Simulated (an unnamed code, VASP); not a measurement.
# Al3GaN4 (random wurtzite alloy of AlN and GaN): VASP beside the unnamed code, part 2 of 2

One calculation is typed for both programs; each brings its own data sets. How far apart do they land? Of the first pair: The structure shown is the start of the unnamed-code relaxation below; VASP solves that cell, so the two are compared at the walk's first step.

VASP 6.6.1 and the unnamed code.

So far: The structure; the unnamed code: relaxation, PBE.

**3. VASP: single point, PBE, start cell, pair 1**

Level of this step: PBE; plane waves and PAW (Al, N, Ga_d) (VASP).

The same cell, functional and mesh now go to VASP, with its own data sets.

Lines of VASP's logs that name or quote its potential files are left out.

Contents of INCAR:

```
SYSTEM = Al3GaN4
PREC = Accurate
ENCUT = 520
EDIFF = 1E-06
NELM = 120
ISMEAR = 0
SIGMA = 0.01
LREAL = Auto
ALGO = Normal
GGA = PE
NBANDS = 240
LORBIT = 11
LWAVE = .FALSE.
LCHARG = .FALSE.
ISIF = 2
LASPH = .TRUE.
GGA_COMPAT = .FALSE.
EFERMI = MIDGAP
NCORE = 2
```

Contents of POSCAR:

```
Al3GaN4
1.0
    9.3939000000      0.0000000000      0.0000000000
   -4.6969500000      8.1353600000      0.0000000000
    0.0000000000      0.0000000000     10.0656000000
Al N Ga
27 36 9
Direct
    0.0017703424      0.0021142273      0.0010729614
    0.1110616856      0.2221659521      0.2481024479
    0.1106132079      0.2239728789      0.7472083135
    0.9993329408      0.3363956850      0.0004470672
    0.1087046788      0.5546281910      0.2484899062
    0.1067785980      0.5520960351      0.7499205214
    0.9962518476      0.6649613539      0.9973175966
    0.1092910750      0.8893152854      0.2538447783
    0.9939500406      0.6638919482      0.5026029248
    0.1145234891      0.8901142666      0.7490661262
    0.3372364204      0.0010571136      0.0005563503
    0.4466998907      0.2270950517      0.2481620569
    0.3336626140      0.9980504858      0.5020763790
    0.4452944798      0.2220061558      0.7490263869
    0.3367542621      0.3325851591      0.9993939755
    0.4439635260      0.5523049994      0.2490661262
    0.4507058646      0.5595941667      0.7518975521
    0.3295333100      0.6664118121      0.9988475600
    0.4416348694      0.8861439445      0.2500695438
    0.3323027971      0.6655636628      0.5002682403
    0.6678754920      0.0038228179      0.5026525990
    0.7824693773      0.2205556976      0.7535467334
    0.6657207681      0.3330276718      0.9982316007
    0.7748468466      0.5534727412      0.2491257352
    0.6650344163      0.3326343272      0.4967910507
    0.7755368464      0.5548740314      0.7488574948
    0.6667586920      0.6608681116      0.5028910348
    0.1109718826      0.2251160367      0.0600262279
    0.9967370118      0.0015856705      0.3084763948
    0.1094858167      0.2244645597      0.5600460976
    0.0030110720      0.0047447193      0.8086750914
    0.1047401002      0.5522558313      0.0598374662
    0.9988004128      0.3345641742      0.3103938166
    0.1102687597      0.5547756952      0.5607812748
    0.9995309922      0.3349821028      0.8089234621
    0.1108303042      0.8875821107      0.0579200445
    0.9967684041      0.6645680093      0.3089731362
    0.1114669599      0.8886638084      0.5618542362
    0.0017328437      0.6703452582      0.8067378000
    0.4471580684      0.2227313850      0.0590426800
    0.3306478458      0.9988125910      0.3114767128
    0.4448488470      0.2193264957      0.5577312828
    0.3317488445      0.0000245840      0.8117052138
    0.4457156427      0.5582789207      0.0610296455
    0.3344265862      0.3368504897      0.3126192179
    0.4498281982      0.5622246588      0.5592910507
    0.3356601931      0.3357196240      0.8065788428
    0.4443053502      0.8888236046      0.0645962486
    0.3317496009      0.6665224403      0.3091221586
    0.4408745052      0.8882212957      0.5611886028
    0.3369882238      0.6697183653      0.8088638531
    0.7807138083      0.2251774968      0.0564397552
    0.6683208933      0.9981242379      0.3115065172
    0.7752608468      0.2258535578      0.5622615641
    0.6685263783      0.0035278095      0.8098374662
    0.7768063916      0.5557098887      0.0619933238
    0.6676985701      0.3325974511      0.3083472421
    0.7795124247      0.5582051685      0.5604832300
    0.6647535516      0.3315403375      0.8111190590
    0.7817353063      0.8961865240      0.0594102686
    0.6681639847      0.6656374149      0.3094202035
    0.7800802574      0.8880860835      0.5558635352
    0.6641904705      0.6656742910      0.8096884438
    0.0014499856      0.0016225465      0.4991058655
    0.0017626085      0.3377846832      0.4964234621
    0.3364945771      0.3356212878      0.5021757272
    0.4465173229      0.8916507690      0.7487978859
    0.6704269297      0.0034540573      0.0018081386
    0.7793690377      0.2224240845      0.2483210141
    0.6655222401      0.6664855643      0.0015995072
    0.7763079701      0.8864389529      0.2494138452
    0.7771837053      0.8896594619      0.7487283421
```

Contents of KPOINTS:

```
Automatic mesh
0
Gamma
1 1 1
0 0 0
```

PAW data sets: Al, N and Ga_d (PBE family, release 64).

Launch:

```bash
> mpirun -np 8 vasp_gam
```

Numbers of over 12 decimals in the logs are rounded to 6 here.

Log:

```text
[banner, memory and clock lines left out]
running    8 mpi-ranks, on    1 nodes
[...]
LDA part: xc-table for (Slater+PW92), standard interpolation
 POSCAR, INCAR and KPOINTS ok, starting setup
[...]
entering main loop
       N       E                     dE             d eps       ncg     rms          rms(c)
DAV:   1     0.724763194259E+04    0.72476E+04   -0.14973E+05   528   0.230E+03
DAV:   2     0.172144239420E+04   -0.55262E+04   -0.50553E+04   480   0.730E+02
DAV:   3    -0.321880296466E+03   -0.20433E+04   -0.18878E+04   672   0.292E+02
DAV:   4    -0.570686322554E+03   -0.24881E+03   -0.24422E+03   608   0.113E+02
[...]
DAV:  16    -0.505738270595E+03    0.12760E-04   -0.12377E-04   600   0.545E-02    0.164E-02
DAV:  17    -0.505738271210E+03   -0.61414E-06   -0.53846E-05   752   0.306E-02    0.739E-03
DAV:  18    -0.505738271689E+03   -0.47945E-06   -0.89099E-06   520   0.136E-02
   1 F= -.50573827E+03 E0= -.50573827E+03  d E =0.000000E+00
```

Parts of OUTCAR (step 3):

```text
 POSITION                                       TOTAL-FORCE (eV/Angst)
 -----------------------------------------------------------------------------------
      0.00670      0.01720      0.01080         0.240133      0.020232     -0.341012
     -0.00020      1.80740      2.49730        -0.150266      0.218212      0.452112
     -0.01290      1.82210      7.52110         0.278107      0.095159      0.502649
      7.80760      2.73670      0.00450         0.549087     -0.410828     -0.286237
     -1.58390      4.51210      2.50120        -0.014720      0.353584      0.396040
     -1.59010      4.49150      7.54840         0.506603      0.828621     -0.021741
      6.23540      5.40970     10.03860         0.103712      0.483381      0.331900
     -3.15040      7.23490      2.55510         0.088755     -0.224790     -0.555632
      6.21880      5.40100      5.05900         1.049531      0.634186     -0.459398
     -3.10500      7.24140      7.53980        -0.680846      0.216886      0.385583
      3.16300      0.00860      0.00560        -0.545801     -0.437535      0.252405
      3.12960      1.84750      2.49790        -0.051114     -0.908678      0.608957
     -1.55340      8.11950      5.05370        -0.476999      0.020715     -0.432006
      3.14030      1.80610      7.53940        -0.111261     -0.070433      0.100946
[...]
-----------------------------------------------------------------------------------
    total drift:                               -0.006505      0.008427     -0.006355

  FREE ENERGIE OF THE ION-ELECTRON SYSTEM (eV)
  ---------------------------------------------------
  free  energy   TOTEN  =      -505.7382716890 eV

  energy  without entropy=     -505.7382716890  energy(sigma->0) =     -505.73827169
```

The run ends at a pressure of 4.71 GPa, with forces up to 1.9 eV/Å.

**4. Differences**

Known differences besides the potentials themselves: fixed occupations in the unnamed code, narrow Gaussian smearing in VASP; the cutoff is 420 eV in the unnamed code and 520 eV in VASP (PREC = Accurate, projectors in real space). Total energies have different zeros and are not compared.

Forces on 9 of the 72 atoms, those with the largest forces and the largest differences (eV/Å; atoms numbered as in POSCAR):

```
atom         unnamed x, y, z            VASP x, y, z
Al27   -0.413, 1.315, -0.818   -0.413, 1.319, -0.814
 N29    1.523, 0.582, -0.612    1.532, 0.584, -0.621
 N31    0.641, -0.006, 0.430     0.656, 0.001, 0.438
 N33    1.238, 0.385, -1.375    1.244, 0.390, -1.374
 N44  -1.131, -1.033, -0.003   -1.135, -1.036, 0.000
 N45   0.072, -0.632, -1.577   0.073, -0.633, -1.590
 N48  -0.550, -0.407, -0.611  -0.566, -0.414, -0.606
 N50    0.720, 0.003, -1.418    0.721, 0.004, -1.425
 N53   -1.517, -0.065, 0.546   -1.527, -0.076, 0.554
```

The forces differ by 5.0 meV/Å r.m.s., which is 0.9 % of the r.m.s. force of 0.543 eV/Å (both taken over all components).

**5. The unnamed code: relaxation, PBE**

This run makes the geometry at which the two programs are then compared. The cell compared in this pair holds 786.28 Å³, against 769.24 Å³ for the pair before.

The structure compared here is the end of the unnamed-code relaxation.

This is the run of step 2 again, met here at its other cell.

**6. VASP: single point, PBE, relaxed cell, pair 2**

The same cell, functional and mesh now go to VASP, with its own data sets.

Edit INCAR of step 3 so:

```diff
@@ -2,3 +2,3 @@
 PREC = Accurate
-ENCUT = 520
+ENCUT = 600
 EDIFF = 1E-06
```

Contents of POSCAR:

```
Al3GaN4
1.0
    9.4792440000     -0.0009110000      0.0000770000
   -4.7404110000      8.2094840000     -0.0004830000
    0.0000820000     -0.0005510000     10.1044560000
Al N Ga
27 36 9
Direct
    0.0027700000      0.0011800000      0.0004200000
    0.1129000000      0.2238500000      0.2465100000
    0.1124500000      0.2238700000      0.7546300000
    0.0015400000      0.3356800000      0.9994900000
    0.1121700000      0.5578100000      0.2495500000
    0.1108600000      0.5562500000      0.7521300000
    0.0005000000      0.6670000000      0.0010500000
    0.1123600000      0.8887100000      0.2494600000
    0.0006600000      0.6675000000      0.5010700000
    0.1116800000      0.8890300000      0.7521000000
    0.3326800000      0.0005500000      0.0020700000
    0.4443200000      0.2226100000      0.2496800000
    0.3334200000      0.0005000000      0.4996100000
    0.4445500000      0.2233300000      0.7523000000
    0.3336500000      0.3337300000      0.0009300000
    0.4434100000      0.5556400000      0.2506000000
    0.4426700000      0.5543800000      0.7505500000
    0.3318500000      0.6664100000      0.0019800000
    0.4420700000      0.8883700000      0.2520700000
    0.3331700000      0.6675600000      0.4994400000
    0.6654600000      0.0011200000      0.5001300000
    0.7790000000      0.2257600000      0.7504900000
    0.6664900000      0.3348300000      0.9993900000
    0.7780400000      0.5555500000      0.2521600000
    0.6662600000      0.3340000000      0.5020000000
    0.7788900000      0.5551200000      0.7494300000
    0.6659400000      0.6653800000      0.5005200000
    0.1113100000      0.2231600000      0.0566700000
    0.0069400000      0.0042100000      0.3044700000
    0.1116900000      0.2230600000      0.5666000000
    0.0055500000      0.0025500000      0.8113500000
    0.1109300000      0.5563600000      0.0593200000
    0.0062100000      0.3368300000      0.3053600000
    0.1144400000      0.5622900000      0.5622300000
    0.0000600000      0.3346800000      0.8094300000
    0.1111200000      0.8886700000      0.0595400000
    0.0005600000      0.6674700000      0.3100500000
    0.1145100000      0.8866400000      0.5621100000
    0.9996500000      0.6670500000      0.8103900000
    0.4452800000      0.2231000000      0.0590900000
    0.3329200000      0.0012200000      0.3089900000
    0.4466700000      0.2195000000      0.5623300000
    0.3310000000      0.0032500000      0.8127100000
    0.4390200000      0.5535100000      0.0614700000
    0.3329400000      0.3332700000      0.3035200000
    0.4463300000      0.5613700000      0.5609300000
    0.3346000000      0.3346100000      0.8107300000
    0.4385200000      0.8864100000      0.0622000000
    0.3326200000      0.6664600000      0.3092900000
    0.4434500000      0.8890300000      0.5525800000
    0.3309500000      0.6620600000      0.8123600000
    0.7805600000      0.2287800000      0.0548000000
    0.6614100000      0.9987200000      0.3116300000
    0.7730500000      0.2209300000      0.5609000000
    0.6685600000      0.0054300000      0.8054300000
    0.7808900000      0.5530400000      0.0624200000
    0.6631300000      0.3362800000      0.3126300000
    0.7787300000      0.5562800000      0.5591200000
    0.6669400000      0.3347600000      0.8092100000
    0.7827700000      0.8914900000      0.0564900000
    0.6632000000      0.6606200000      0.3110600000
    0.7732400000      0.8869900000      0.5531500000
    0.6640500000      0.6610500000      0.8045500000
    0.0019100000      0.0003100000      0.4991900000
    0.0004100000      0.3353300000      0.5007100000
    0.3347200000      0.3341800000      0.4997300000
    0.4416200000      0.8883700000      0.7480900000
    0.6650900000      0.0007500000      0.9989200000
    0.7772800000      0.2243700000      0.2491900000
    0.6659700000      0.6644400000      0.9992600000
    0.7772300000      0.8880500000      0.2504300000
    0.7796000000      0.8894300000      0.7478100000
```

KPOINTS is that of step 3.

Launch:

```bash
> mpirun -np 8 vasp_gam
```

Log:

```text
[... set-up lines as in an earlier step ...]
 entering main loop
       N       E                     dE             d eps       ncg     rms          rms(c)
DAV:   1     0.751231812252E+04    0.75123E+04   -0.16542E+05   560   0.250E+03
DAV:   2     0.182640663794E+04   -0.56859E+04   -0.51750E+04   480   0.784E+02
DAV:   3    -0.294034340164E+03   -0.21204E+04   -0.19463E+04   688   0.308E+02
DAV:   4    -0.566521122703E+03   -0.27249E+03   -0.26719E+03   600   0.121E+02
[...]
DAV:  16    -0.507434629767E+03    0.73033E-05   -0.73179E-05   688   0.636E-02    0.118E-02
DAV:  17    -0.507434632411E+03   -0.26433E-05   -0.54666E-05   728   0.260E-02    0.688E-03
DAV:  18    -0.507434632871E+03   -0.46023E-06   -0.50610E-06   400   0.126E-02
   1 F= -.50743463E+03 E0= -.50743463E+03  d E =0.000000E+00
```

Hardware: 8 MPI ranks of Intel Xeon Platinum 8488C (Sapphire Rapids), shared host.

Parts of OUTCAR (step 6):

```text
 POSITION                                       TOTAL-FORCE (eV/Angst)
 -----------------------------------------------------------------------------------
      0.02066      0.00968      0.00424         0.001136     -0.000586     -0.002010
      0.00909      1.83745      2.49075        -0.000101     -0.000323      0.003333
      0.00477      1.83734      7.62503         0.003059     -0.002810     -0.005374
     -1.57658      2.75521     10.09914         0.000613     -0.002060     -0.000145
     -1.58094      4.57909      2.52131         0.000019      0.000101     -0.002715
     -1.58592      4.56601      7.59960        -0.001278     -0.002027     -0.000956
     -3.15711      5.47572      0.01029        -0.000384      0.000860     -0.001214
     -3.14774      7.29561      2.52024        -0.002035      0.003052      0.000069
     -3.15793      5.47955      5.06272         0.000091     -0.000983      0.000204
     -3.15566      7.29796      7.59914        -0.000108     -0.000259     -0.000642
      3.15095      0.00421      0.02094        -0.000811     -0.002775     -0.001845
      3.15658      1.82697      2.52281        -0.000799     -0.000912     -0.002211
      3.15824      0.00353      5.04831         0.000670     -0.001722     -0.002383
      3.15538      1.83260      7.60151         0.001253     -0.001807     -0.003096
[...]
-----------------------------------------------------------------------------------
    total drift:                                0.004281     -0.010586     -0.034114

  FREE ENERGIE OF THE ION-ELECTRON SYSTEM (eV)
  ---------------------------------------------------
  free  energy   TOTEN  =      -507.4346328708 eV

  energy  without entropy=     -507.4346328708  energy(sigma->0) =     -507.43463287
```

The run ends at a pressure of -0.33 GPa, with forces up to 0.024 eV/Å.

**7. Side by side**

What differs besides the data sets and the points named for the pairs above, as far as they apply: the cutoff is 420 eV in the unnamed code and 600 eV in VASP (PREC = Accurate, projectors in real space). Total energies have different zeros and are not compared.

Compared:

```
              quantity  unnamed  VASP  difference
        pressure (GPa)    0.00  -0.33       +0.33
gap on the k mesh (eV)   3.288  3.296      -0.008
```

The largest component of a force difference here is 21 meV/Å. A gap on the mesh is an upper bound, since the band edges may lie between its points.

**8. What came out**

| Property | Result |
| --- | --- |
| r.m.s. force difference (single point, PBE, start cell, pair 1) | 0.92 % of the r.m.s. force |
| difference in gap on the k mesh (single point, PBE, relaxed cell, pair 2) | -0.0075 eV |
| r.m.s. force difference (single point, PBE, relaxed cell, pair 2) | 7.0 meV/Å |

**Reading.** The r.m.s. force difference is 7.0 meV/Å (single point, PBE, relaxed cell, pair 2), within the 12 meV/Å picked in this series as the mark of a large difference. Such differences can come from data sets, numerical settings and the points named under the comparisons, not from the functional's error against experiment.

[Lines on the potential files, build, host, timing and source positions are cut from VASP's logs without a mark.]

[Logs are printed without paths, hosts, clocks, repeated set-up lines and the standing remarks that a program may print on its own settings, such as how far it seeks lower states.]

[Hosts, paths, dates, database ids (printed as entryN), source tags and the programs' standing remarks are cut or masked in the printed files.]

[VASP runs that did not converge can be left out without a line of their own.]
